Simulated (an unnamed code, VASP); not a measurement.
# TiTe2 in two plane-wave programs, part 2 of 2

Aim: how closely do two programs agree when they are given the same cell, functional and k mesh? The cell is taken from a series of runs on this material, whose earlier steps may have relaxed, scaled, displaced or heated it; both programs get it as it stands.

VASP 6.6.1 and the unnamed code.

So far: Starting point; VASP: zone-centre phonons, PBE, pair 1.

## (3) the unnamed code: zone-centre phonons, PBE, pair 1

Level of this step: the unnamed code beside VASP: Kohn-Sham DFT, plane waves, PBE (unnamed code).

The unnamed code runs on its PAW soft_1 files.

The same cell, functional, mesh and smearing now go to the unnamed code, which takes its cutoff from its data sets.

The input, input.yaml:

```yaml
crystal:
  lattice:
    - [3.8603046438, 0.0, 0.0]
    - [-1.9301523219, 3.2457494057, 0.0]
    - [0.0, 0.0, 31.0]
  atoms:
    - { symbol: Ti, position: [0.3313399161, 0.6626798323, 0.3225806452] }
    - { symbol: Te, position: [0.6676633752, 0.3353267505, 0.379695153] }
    - { symbol: Te, position: [0.6676633752, 0.3353267505, 0.2654661374] }
  periodic: [true, true, false]
kpoints:
  mp_grid: { grid: [12, 12, 1] }
hamiltonian:
  xc: pbe
  pseudopotentials: { kind: paw, paw: { folder: soft_1 } }
scf:
  occupations: { method: gaussian, width: 0.01 }
output:
  eigenvalues: true
phonons:
  method: dfpt
```

Started as:

```
> dft run input.yaml --threads 4 --pin off --max-ram 16384MiB --backend cpu --events-out ev --progress --plain --runs-dir out
```

Numbers of over 12 decimals in the logs are rounded to 6 here.

The log of the run:

```text
Warning: crystal.symmetry: narrowed to the stabiliser of the run's FFT grids — unitary ops 4 → 2. A phonons.method: dfpt run fills in the rows of the dynamical matrix that it does not solve by its symmetry operations, which is exact only for operations that map its FFT grids onto themselves: filled in by any other, the frequencies could depend on the order in which like atoms are typed, or, by more than the grids' own error, on where the crystal sits among the grids' points. Excluded: 2 operations. The run can therefore solve more perturbations, solve them on more k-points, or both, and cost more. [rest of the remark cut]
Engine: dft, aarch64-unknown-linux-gnu
Pseudopotentials: kind: paw
Pseudopotential: Ti, paw, valence charge 12, recommended cutoff 420 eV (normal), soft_1/Ti.paw
Pseudopotential: Te, paw, valence charge 16, recommended cutoff 420 eV (normal), soft_1/Te.paw
Functional definition: PBE
  parameter kappa = 0.804
  parameter beta = 0.066725
  exchange = pbe_x(kappa = kappa, mu = beta*pi^2/3)
  correlation = pbe_c(beta = beta)
Crystal: 3 atoms, lattice volume = 388.417 Å³
Basis set: ecut = 420 eV, 7599 PW (Γ), exchange–correlation on 54×54×432 points (8 copies of the dense FFT grid, shifted against one another)
Bands: 27, of which v1, the nominal top of the filled ones, is band 22 counted from 1 (21 counted from 0)
Symmetry: 4 space group operations
k-points: 43 of 144 (irreducible under 2 space group operations, time reversal used)
Non-local potential: Ti, projectors of the file, l = 0: 3, l = 1: 2, l = 2: 3, l = 3: 1
Non-local potential: Te, projectors of the file, l = 0: 2, l = 1: 2, l = 2: 2, l = 3: 1
PAW form: soft (Blöchl's): semilocal exchange-correlation on the pseudo side does not see the compensation charge
PAW one-centre angular grid: Ti, 590 points (default); XC on 64 Gauss nodes
PAW one-centre angular grid: Te, 590 points (default); XC on 64 Gauss nodes
Initial density: superposition of atomic densities (neutral atoms: chi_scale 0, normalization atom)
Initial wavefunctions: pseudopotential atomic-orbital guess
Functional: x = pbe(κ = 0.804, μ = 0.219515), c = pbe(β = 0.066725)
iter 1 solved again at ethr=2.55e-3 eV; its pass at ethr=3.10e-3 eV (dr2=1.12e0 eV) is discarded
SCF iter   1: F=—  HF=-16461.750287 eV  |F-HF|=—  |Δ(HF+E_count)|=         —  Δρ=1.49e-2  dr2=1.12e0  ethr=2.55e-3  ⟨swp⟩=1.6  Hψ=10002  notcnv=0
preconditioner: auto → Resta (q_TF=auto, 1.898 Å⁻¹)  ε∞=2.5  [insulator: Δε(μ)=0.186 eV  Ē_g=6.080 eV  σ=0.010 eV  W_gap=1.00  n_scr=22 (ndim 8)  ℏωp=7.5 eV  f_vac=0.746  D(μ)=0.00/eV (n_scr^D=0)  ε∞_Penn≈2.5  vacuum switching on, ρ_ref=2.7e-3 e/Å³]
SCF iter   2: F=—  HF=-16461.534122 eV  |F-HF|=—  |Δ(HF+E_count)|=   2.16e-1  Δρ=6.96e-3  dr2=1.51e-1  ethr=2.55e-3  ⟨swp⟩=3.1  Hψ=2070  notcnv=0
SCF iter   3: F=—  HF=-16461.536281 eV  |F-HF|=—  |Δ(HF+E_count)|=   2.16e-3  Δρ=4.11e-3  dr2=1.19e-1  ethr=3.44e-4  ⟨swp⟩=3.5  Hψ=2044  notcnv=0
SCF iter   4: F=—  HF=-16461.559122 eV  |F-HF|=—  |Δ(HF+E_count)|=   2.28e-2  Δρ=6.41e-3  dr2=3.72e-1  ethr=2.71e-4  ⟨swp⟩=3.9  Hψ=2377  notcnv=0  defer=14  recentre
SCF iter   5: F=—  HF=-16461.527494 eV  |F-HF|=—  |Δ(HF+E_count)|=   3.16e-2  Δρ=4.36e-4  dr2=7.01e-4  ethr=2.71e-4  ⟨swp⟩=3.5  Hψ=1918  notcnv=0  defer=42
SCF iter   6: F=—  HF=-16461.527717 eV  |F-HF|=—  |Δ(HF+E_count)|=   2.24e-4  Δρ=1.77e-4  dr2=3.55e-4  ethr=1.59e-6  ⟨swp⟩=3.7  Hψ=2737  notcnv=0  defer=43
SCF iter   7: F=—  HF=-16461.527689 eV  |F-HF|=—  |Δ(HF+E_count)|=   2.83e-5  Δρ=8.04e-5  dr2=6.65e-5  ethr=8.06e-7  ⟨swp⟩=2.0  Hψ=1273  notcnv=0  defer=43
SCF iter   8: F=—  HF=-16461.527683 eV  |F-HF|=—  |Δ(HF+E_count)|=   5.63e-6  Δρ=5.48e-6  dr2=1.46e-7  ethr=1.51e-7  ⟨swp⟩=2.6  Hψ=1546  notcnv=0  defer=43
SCF iter   9: F=—  HF=-16461.527745 eV  |F-HF|=—  |Δ(HF+E_count)|=   6.21e-5  Δρ=2.44e-6  dr2=2.00e-8  ethr=3.31e-10  ⟨swp⟩=4.2  Hψ=2818  notcnv=0  defer=43
SCF iter  10: F=—  HF=-16461.527745 eV  |F-HF|=—  |Δ(HF+E_count)|=   5.97e-9  Δρ=8.84e-7  dr2=6.88e-9  ethr=4.54e-11  ⟨swp⟩=2.9  Hψ=2260  notcnv=0  defer=43
SCF iter  11: F=—  HF=-16461.527745 eV  |F-HF|=—  |Δ(HF+E_count)|=   1.12e-9  Δρ=2.82e-7  dr2=4.41e-10  ethr=1.56e-11  ⟨swp⟩=3.0  Hψ=1884  notcnv=0  defer=43
SCF iter  12: F=—  HF=-16461.527745 eV  |F-HF|=—  |Δ(HF+E_count)|=  7.20e-10  Δρ=5.31e-7  dr2=2.58e-9  ethr=1.00e-12  ⟨swp⟩=3.0  Hψ=2317  notcnv=0  defer=43
SCF iter  13: F=—  HF=-16461.527745 eV  |F-HF|=—  |Δ(HF+E_count)|=  2.84e-10  Δρ=7.39e-8  dr2=1.82e-11  ethr=1.00e-12  ⟨swp⟩=3.5  Hψ=2079  notcnv=0  defer=43
SCF iter  14: F=-16461.527745 eV  HF=-16461.527745 eV  |F-HF|=4.73e-11  |Δ(HF+E_count)|=  4.73e-11  Δρ=1.16e-8  dr2=5.42e-13  ethr=1.00e-12  ⟨swp⟩=17.3  Hψ=7759  notcnv=0
SCF 1 converged in 14 iterations: F = -16461.527745 eV  dr2 = 5.42e-13
  greatest PAW one-centre occupation: 0.999 electrons in one spin orbital (limit 2), on the Ti atom at site 0 (counted from 0), in its partial waves of l = 0
DFPT response loops at Γ: preconditioner auto → none (the input reference at scf.mixing.eps_inf says where Resta's filter doesn't serve); β = 0.50; Broyden in place of MSR1
SCF converged after 14 iterations
Free energy (F): -16461.527745 eV
Harris-Foulkes:  -16461.527745 eV  (|F-HF|=4.73e-11)
Internal energy: -16461.527745 eV  (E = F + TS)
E sigma→0 (E₀):  -16461.527745 eV
Fermi energy:    -5.267631 eV
--- Per-component energies (eV) ---
  E_band       = -1332.965983
  E_kinetic    = 622.674111
  E_local      = -86938.061717  (includes V_loc(G=0)·N_el)
  E_nonlocal   = 193.379967
  E_hartree    = 43051.980972
  E_xc         = -359.711813
  E_vxc        = -347.457430  (∫ρ·V_xc dr)
  E_paw        = -10385.707826  (= ΣΔE_a)
  E_vpaw       = -967.463012  (= ΣTr[D̂ρ^β])
  E_aug_tail   = 0.000107  (compensation charges beyond the density's cutoff)
  E_ewald      = 37353.918454
  E_smearing   = -0.000000  (= −TS)
  E_closure    = -0.000000  (closes the sum)
  Σ components = -16461.527745   (vs F -16461.527745, Δ=0.00e0)
--- Band table (eV; the first three rows and the last of 43) ---
  k-point 0: bands = [... 18 lower, -6.1558, -6.1030, -5.5175, -5.3723, -4.4341, -2.7234, -2.6433, -2.6415, ... 1 higher]
  k-point 1: bands = [... 18 lower, -6.2430, -6.2115, -5.6326, -5.4439, -4.4669, -2.9227, -2.7807, -2.7696, ... 1 higher]
  k-point 2: bands = [... 18 lower, -6.4624, -6.1782, -5.9125, -5.6817, -4.6005, -3.2324, -3.1968, -3.0990, ... 1 higher]
  k-point 42: bands = [... 18 lower, -7.9154, -7.4253, -7.2083, -5.9218, -4.7601, -3.7672, -3.4816, -3.0217, ... 1 higher]
--- Phonons (Γ-DFPT): 9 representative perturbations + reference, on 43 of 144 k-points (Σ response iterations 41) ---
  ASR residual: 4.927e-5 → 0.000e0 eV/Å²; symmetrization residual: 4.315e-5 eV/Å²
  The last average, over the group as it would stand without the narrowing to the FFT grids, took up to 1.017e-5 eV/Å² of the zone centre's force constants
  ASR residual per site (eV/Å²): 4.37e-5 4.93e-5 3.13e-5
  Γ frequencies (cm⁻¹): 0.00 0.00 0.00 50.61 55.57 146.11 186.44 196.35 245.33
  non-analytic LO–TO correction: not included (Born effective charges unavailable; polar crystals: no LO–TO splitting at Γ)
```

Elapsed: 2.5 min, on 4 threads of Arm Neoverse V1, shared host; peak memory 1.8 GiB.

Reading the cycles: dr2 is the Hartree energy of the density residual (eV), the measure of convergence; HF is the Harris–Foulkes estimate of the energy, which meets the free energy F at convergence.

## (4) Differences

Known differences besides the potentials themselves: the unnamed code cuts the interaction across the vacuum, VASP repeats the sheet without a dipole correction; the data sets hold 44 valence electrons in the unnamed code (on its PAW soft_1 files) and 24 in VASP; the cutoff is 420 eV in the unnamed code and 500 eV in VASP. Total energies have different zeros and are not compared.

The two programs side by side:

```
             quantity  unnamed  VASP  difference
optical mode 1 (cm⁻¹)    50.6   50.3     +0.56 %
optical mode 2 (cm⁻¹)    55.6   55.4     +0.34 %
optical mode 3 (cm⁻¹)   146.1  146.3     -0.16 %
optical mode 4 (cm⁻¹)   186.4  186.7     -0.17 %
optical mode 5 (cm⁻¹)   196.3  196.9     -0.29 %
optical mode 6 (cm⁻¹)   245.3  246.0     -0.26 %
```

Modes are paired by rising frequency, not by their patterns, so a pair may set unlike modes beside each other; they are those without the splitting of longitudinal modes. Where the cell holds vacuum, a pressure given here is an average over it and none of the material.

## (5) VASP: zone-centre phonons, PBE, pair 2

Second derivatives magnify differences that forces hide, and they need a tight electronic threshold.

The input, INCAR:

```
SYSTEM = TiTe2
PREC = Accurate
ENCUT = 500
EDIFF = 1E-08
NELM = 120
ISMEAR = 0
SIGMA = 0.01
LREAL = .FALSE.
ALGO = Normal
GGA = PE
NBANDS = 18
LASPH = .TRUE.
LORBIT = 11
LWAVE = .FALSE.
LCHARG = .FALSE.
ISIF = 2
IBRION = 8
GGA_COMPAT = .FALSE.
EFERMI = MIDGAP
NELMDL = -8
KPAR = 2
```

The input, POSCAR:

```
TiTe2
1.0
    3.7478685862      0.0000000000      0.0000000000
   -1.8739342931      3.3431218879      0.0000000000
    0.0000000000      0.0000000000     31.0000000000
Ti Te
1 2
Direct
    0.3350770234      0.6701540468      0.3225806452
    0.6657948216      0.3315896432      0.3796964335
    0.6657948216      0.3315896432      0.2654648569
```

The input, KPOINTS:

```
Automatic mesh
0
Gamma
12 12 1
0 0 0
```

Potentials, in the order of the species: Ti_sv and Te (PBE family, release 64).

Started as:

```
> mpirun -np 2 vasp_std
```

The log of the run:

```text
[... set-up lines as in an earlier step ...]
 entering main loop
       N       E                     dE             d eps       ncg     rms          rms(c)
DAV:   1     0.147407594111E+03    0.14741E+03   -0.98562E+03  1900   0.933E+02
DAV:   2     0.122016378915E+01   -0.14619E+03   -0.14373E+03  2098   0.217E+02
DAV:   3    -0.172144730151E+02   -0.18435E+02   -0.18308E+02  2924   0.711E+01
DAV:   4    -0.182569590020E+02   -0.10425E+01   -0.10368E+01  2124   0.166E+01
[...]
DAV:  31    -0.158628837223E+02   -0.10137E-06   -0.13128E-09  1292   0.240E-04    0.522E-05
DAV:  32    -0.158628837374E+02   -0.15149E-07    0.75964E-10   934   0.955E-05    0.319E-05
DAV:  33    -0.158628837421E+02   -0.46939E-08    0.89459E-10   866   0.476E-05
   1 F= -.15862884E+02 E0= -.15862884E+02  d E =-.168697E-41
 Linear response reoptimize wavefunctions to high precision
DAV:   1    -0.158628837449E+02   -0.28040E-08    0.90926E-10  1080   0.277E-05
DAV:   2    -0.158628837449E+02    0.38199E-10    0.91881E-10   900   0.115E-05
 Linear response DOF=           6
 Linear response progress:
[...]
RMM:  14    -0.425094218104E-01    0.15446E-07    0.84647E-08  4146   0.976E-05    0.576E-06
RMM:  15    -0.425094343940E-01   -0.12584E-07   -0.11228E-07  4041   0.569E-05    0.478E-06
RMM:  16    -0.425094265090E-01    0.78850E-08    0.19945E-08  4106   0.318E-05    0.326E-06
 first order change of Fermi-energy  -0.34828E+00
 force on displaced ion       2 direction 2 :   0.000  -2.153   0.144
 Linear response progress:
  Degree of freedom:   6/  6
       N       E                     dE             d eps       ncg     rms          rms(c)
RMM:   1    -0.805917334968E-01   -0.80592E-01    0.36070E-02  3671   0.115E+00
RMM:   2    -0.794422996239E-01    0.11494E-02   -0.45835E-03  3378   0.323E-01    0.110E-01
RMM:   3    -0.796282354215E-01   -0.18594E-03   -0.10028E-03  2972   0.229E-01    0.131E-01
RMM:   4    -0.794096767270E-01    0.21856E-03   -0.38394E-04  2971   0.165E-01    0.472E-02
[...]
RMM:  15    -0.794696369526E-01   -0.17784E-06   -0.34802E-07  3780   0.153E-04    0.257E-05
RMM:  16    -0.794696898156E-01   -0.52863E-07   -0.61664E-08  3698   0.117E-04    0.138E-05
RMM:  17    -0.794696886718E-01    0.11438E-08   -0.76984E-08  3970   0.535E-05    0.917E-06
 first order change of Fermi-energy   0.70418E+00
 force on displaced ion       2 direction 3 :   0.000   0.179  -7.281
 Linear response finished
```

OUTCAR, selected parts (step 5):

```text
  Total       -0.3933452     -1.2463599      0.0392873      0.0000000      0.0000000      0.0000000
  in kB       -1.6225056     -5.1410971      0.1620557      0.0000000      0.0000000      0.0000000
  external PRESSURE =      -2.2005156 kB  Pullay stress =       0.0000000 kB

 POSITION                                       TOTAL-FORCE (eV/Angst)
 -----------------------------------------------------------------------------------
     -0.00000      2.24041     10.00000         0.000000      0.000755      0.000000
      1.87393      1.10854     11.77059        -0.000000     -0.000378      0.014975
      1.87393      1.10854      8.22941        -0.000000     -0.000378     -0.014975
 -----------------------------------------------------------------------------------
    total drift:                                0.000000     -0.000341     -0.000038

[... 1 part as in an earlier step ...]

[... 1 further part left out ...]
```

## (6) the unnamed code: zone-centre phonons, PBE, pair 2

The same cell, functional, mesh and smearing now go to the unnamed code, which takes its cutoff from its data sets.

The cell is taken from a series of runs on this material, whose earlier steps may have relaxed, scaled, displaced or heated it; both programs get it as it stands.

input.yaml, the sections that differ from step 3:

```yaml
crystal:
  lattice:
    - [3.7478685862, 0.0, 0.0]
    - [-1.8739342931, 3.3431218879, 0.0]
    - [0.0, 0.0, 31.0]
  atoms:
    - { symbol: Ti, position: [0.3350770234, 0.6701540468, 0.3225806452] }
    - { symbol: Te, position: [0.6657948216, 0.3315896432, 0.3796964335] }
    - { symbol: Te, position: [0.6657948216, 0.3315896432, 0.2654648569] }
  periodic: [true, true, false]
# kpoints, hamiltonian, scf, output, phonons: as in step 3
```

Started as:

```
> dft run input.yaml --threads 4 --pin off --max-ram 16384MiB --backend cpu --events-out ev --progress --plain --runs-dir out
```

The log of the run:

```text
[...]
Crystal: 3 atoms, lattice volume = 388.417 Å³
Basis set: ecut = 420 eV, 7623 PW (Γ), exchange–correlation on 54×54×432 points (8 copies of the dense FFT grid, shifted against one another)
Bands: 27, of which v1, the nominal top of the filled ones, is band 22 counted from 1 (21 counted from 0)
Symmetry: 4 space group operations
[...]
k-point 2: bands = [... 18 lower, -6.5518, -5.9828, -5.7791, -5.7077, -4.6523, -3.3180, -3.2170, -2.9030, ... 1 higher]
  k-point 42: bands = [... 18 lower, -7.8654, -7.3597, -7.2167, -5.8497, -4.8300, -3.6325, -3.4949, -3.0537, ... 1 higher]
[...]
ASR residual: 3.406e-5 → 0.000e0 eV/Å²; symmetrization residual: 4.209e-5 eV/Å²
[...]
ASR residual per site (eV/Å²): 3.41e-5 3.19e-5 2.08e-5
  Γ frequencies (cm⁻¹): 0.00 0.00 0.00 50.78 55.38 146.12 185.00 196.81 245.34
[...]
[key lines of the parts left out:]
SCF converged after 13 iterations
Free energy (F): -16461.527394 eV
Fermi energy:    -5.275737 eV
```

Run time: 2.3 min. Hardware: 4 threads of Arm Neoverse V1, shared host; peak memory 1.8 GiB.

## (7) Side by side

What differs besides the data sets and the points named for the pairs above, as far as they apply: the data sets hold 44 valence electrons in the unnamed code (on its PAW soft_1 files) and 24 in VASP. Total energies have different zeros and are not compared.

The two programs side by side:

```
             quantity  unnamed  VASP  difference
optical mode 1 (cm⁻¹)    50.8   50.5     +0.48 %
optical mode 2 (cm⁻¹)    55.4   55.1     +0.51 %
optical mode 3 (cm⁻¹)   146.1  146.4     -0.17 %
optical mode 4 (cm⁻¹)   185.0  185.4     -0.24 %
optical mode 5 (cm⁻¹)   196.8  196.8     +0.00 %
optical mode 6 (cm⁻¹)   245.3  246.2     -0.35 %
```

Modes are paired by rising frequency, not by their patterns, so a pair may set unlike modes beside each other; they are those without the splitting of longitudinal modes. Where the cell holds vacuum, a pressure given here is an average over it and none of the material.

## (8) Summary of results

| Property | Result |
| --- | --- |
| r.m.s. difference of the optical zone-centre modes, each program's sorted by frequency (zone-centre phonons, PBE, pair 1) | 0.41 cm⁻¹ |
| difference in optical mode 1 (zone-centre phonons, PBE, pair 1) | +0.6 % |
| r.m.s. difference of the optical zone-centre modes, each program's sorted by frequency (zone-centre phonons, PBE, pair 2) | 0.43 cm⁻¹ |
| difference in optical mode 2 (zone-centre phonons, PBE, pair 2) | +0.5 % |

The r.m.s. difference of the optical zone-centre modes, each program's sorted by frequency is 0.41 cm⁻¹ (zone-centre phonons, PBE, pair 1). The data sets hold unlike numbers of valence electrons (44 in the unnamed code and 24 in VASP), so part of the differences may come from the potentials. Among the rows given in per cent, the largest difference of the zone-centre phonons, PBE, pair 1 pair is in optical mode 1, +0.6 %. Among the rows given in per cent, the largest difference of the zone-centre phonons, PBE, pair 2 pair is in optical mode 2, +0.5 %. Such differences can come from data sets, numerical settings and the points named under the comparisons, not from the functional's error against experiment.

[Lines on the potential files, build, host, timing and source positions are cut from VASP's logs without a mark.]

[Logs are printed without paths, hosts, clocks, repeated set-up lines and the standing remarks that a program may print on its own settings, such as how far it seeks lower states.]

[Hosts, paths, dates, database ids (printed as entryN), source tags and the programs' standing remarks are cut or masked in the printed files.]

[VASP runs that did not converge can be left out without a line of their own.]
